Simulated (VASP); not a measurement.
Computed with PBEsol GGA, VASP's PBE PAW potentials (set 64) (plane waves; VASP).

Input for VASP

File POSCAR:
```
Li2Se
1
    0.0000000000     2.9743136786     2.9743136786
    2.9743136786     0.0000000000     2.9743136786
    2.9743136786     2.9743136786     0.0000000000
Li Se
2 1
Direct
  0.2500000000   0.2500000000   0.2500000000
  0.7500000000   0.7500000000   0.7500000000
  0.0000000000   0.0000000000   0.0000000000
```

KPOINTS:
```
Automatic mesh
0
Gamma
10 10 10
0 0 0
```

**INCAR**
```
ALGO = Normal
CSHIFT = 0.1
EDIFF = 1E-7
ENCUT = 520
GGA = PS
ISMEAR = 0
LASPH = .True.
LCHARG = .False.
LMAXMIX = 4
LOPTICS = .True.
LREAL = .False.
LWAVE = .False.
NBANDS = 30
NEDOS = 1001
NELM = 100
PREC = Accurate
SIGMA = 0.01
SYSTEM = Li2Se
```

POTCAR, in this order: Li_sv Se (PBE.64 set). Program: vasp_std.

Output

**OSZICAR**
```
       N       E                     dE             d eps       ncg     rms          rms(c)
DAV:   1     0.624644508931E+02    0.62464E+02   -0.43199E+03  2820   0.391E+02
DAV:   2    -0.487002933187E+01   -0.67334E+02   -0.63049E+02  3440   0.116E+02
DAV:   3    -0.116264540090E+02   -0.67564E+01   -0.66172E+01  5058   0.258E+01
DAV:   4    -0.117645482064E+02   -0.13809E+00   -0.13799E+00  3508   0.393E+00
DAV:   5    -0.117658557257E+02   -0.13075E-02   -0.13075E-02  3624   0.335E-01    0.276E+00
DAV:   6    -0.115816530660E+02    0.18420E+00   -0.10835E-01  3482   0.807E-01    0.164E+00
DAV:   7    -0.115570678591E+02    0.24585E-01   -0.57352E-02  4028   0.611E-01    0.681E-01
DAV:   8    -0.115596909502E+02   -0.26231E-02   -0.69557E-03  3580   0.259E-01    0.229E-01
DAV:   9    -0.115595578407E+02    0.13311E-03   -0.32599E-04  3484   0.547E-02    0.712E-02
DAV:  10    -0.115596882360E+02   -0.13040E-03   -0.14199E-04  3262   0.314E-02    0.226E-02
DAV:  11    -0.115596910923E+02   -0.28563E-05   -0.78355E-06  3740   0.101E-02    0.149E-02
DAV:  12    -0.115596904473E+02    0.64505E-06   -0.19336E-06  3316   0.470E-03    0.266E-03
DAV:  13    -0.115596905674E+02   -0.12011E-06   -0.11820E-07  3866   0.102E-03    0.142E-03
DAV:  14    -0.115596906061E+02   -0.38688E-07   -0.28207E-09  2090   0.225E-04
   1 F= -.11559691E+02 E0= -.11559691E+02  d E =-.221362E-18
 imaginary and real dielectric function
```

OUTCAR:
```
------------------------ aborting loop because EDIFF is reached ----------------------------------------
  FORCE on cell =-STRESS in cart. coord.  units (eV):
  Direction    XX          YY          ZZ          XY          YZ          ZX
  --------------------------------------------------------------------------------------
  Total       -0.0081064     -0.0081064     -0.0081064      0.0000000      0.0000000      0.0000000
  in kB       -0.2468022     -0.2468022     -0.2468022      0.0000000      0.0000000      0.0000000
  external PRESSURE =      -0.2468022 kB  Pullay stress =       0.0000000 kB
  volume of cell :       52.62
      direct lattice vectors                 reciprocal lattice vectors
     0.000000000  2.974313679  2.974313679    -0.168106008  0.168106008  0.168106008
     2.974313679  0.000000000  2.974313679     0.168106008 -0.168106008  0.168106008
     2.974313679  2.974313679  0.000000000     0.168106008  0.168106008 -0.168106008
 POSITION                                       TOTAL-FORCE (eV/Angst)
 -----------------------------------------------------------------------------------
      1.48716      1.48716      1.48716         0.000000      0.000000      0.000000
      4.46147      4.46147      4.46147        -0.000000     -0.000000     -0.000000
      0.00000      0.00000      0.00000         0.000000      0.000000      0.000000
 -----------------------------------------------------------------------------------
    total drift:                                0.000000     -0.000000      0.000000
  FREE ENERGIE OF THE ION-ELECTRON SYSTEM (eV)
  ---------------------------------------------------
  free  energy   TOTEN  =       -11.5596906061 eV

  energy  without entropy=      -11.5596906061  energy(sigma->0) =      -11.55969061

 plasma frequency squared (from intraband transitions) (eV^2)
  --------------------------------------------------------------------------------------
       0.000       0.000       0.000
       0.000       0.000      -0.000
       0.000      -0.000       0.000

 plasma frequency squared (from interband transitions, int dw w eps(2)(w)) (eV^2)
  --------------------------------------------------------------------------------------
     244.365       0.000      -0.000       0.000       0.000       0.000
      -0.000      -0.000     244.365       0.000       0.000       0.000
       0.000      -0.000       0.000      -0.000     244.365       0.000
```
(Selected blocks of OUTCAR.)

The compound is Li2Se in the antifluorite structure. It was relaxed first.
